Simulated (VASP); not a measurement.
All values below come from PBEsol GGA, VASP's PBE PAW potentials (set 64) (plane waves; VASP).

Input for VASP

KPOINTS:
```
Automatic mesh
0
Gamma
12 12 6
0 0 0
```

**INCAR**
```
SYSTEM  =  TiS2
PREC  =  Accurate; ENCUT  =  400; LREAL  =  .False.
LASPH  =  .True.
EDIFF  =  1E-7; NELM  =  100; ALGO  =  Normal
LMAXMIX  =  4
ISMEAR  =  -5
GGA  =  PS
ISIF  =  2
LWAVE  =  .False.; LCHARG  =  .True.; LORBIT  =  11
NEDOS  =  601
```

File POSCAR:
```
TiS2
1
    1.6723090741    -2.8965246339     0.0000000000
    1.6723090741     2.8965246339    -0.0000000000
    0.0000000000    -0.0000000000     5.6073150330
Ti S
1 2
Direct
  0.0000000000   0.0000000000   0.0000000000
  0.3333330000   0.6666670000   0.2550310668
  0.6666670000   0.3333330000   0.7449689332
```

POTCAR, in this order: Ti_sv S (PBE.64 set). Program: vasp_std.

Without a dispersion term in the relaxation, distances and binding between the weakly bound layers, chains or molecules are unreliable, and so is what depends on them.

Question: Estimate the energy per atom (σ→0), band gap (on the k-mesh).

Answer: 
```yaml
energy per atom (σ→0): -7.044 eV/atom
band gap (on the k-mesh): none (metal, semimetal or under 0.01 eV)
```

### OSZICAR
```
...
DAV:  14    -0.211322043147E+02    0.81430E-04   -0.67860E-05  5144   0.556E-02    0.760E-03
DAV:  15    -0.211322048615E+02   -0.54687E-06   -0.11759E-06  3280   0.107E-02    0.440E-03
DAV:  16    -0.211321922522E+02    0.12609E-04   -0.24137E-06  4544   0.102E-02    0.204E-03
DAV:  17    -0.211321950609E+02   -0.28086E-05   -0.12346E-07  2280   0.292E-03    0.107E-03
DAV:  18    -0.211321956065E+02   -0.54562E-06   -0.16288E-08  2064   0.921E-04    0.584E-04
DAV:  19    -0.211321962927E+02   -0.68620E-06   -0.11335E-08  1984   0.888E-04    0.383E-04
DAV:  20    -0.211321962554E+02    0.37318E-07   -0.24276E-09  1744   0.342E-04
   1 F= -.21132196E+02 E0= -.21132196E+02  d E =0.000000E+00
```

The compound is TiS2 in the 1T layered structure. It was relaxed first, which changed the volume by -5 %.
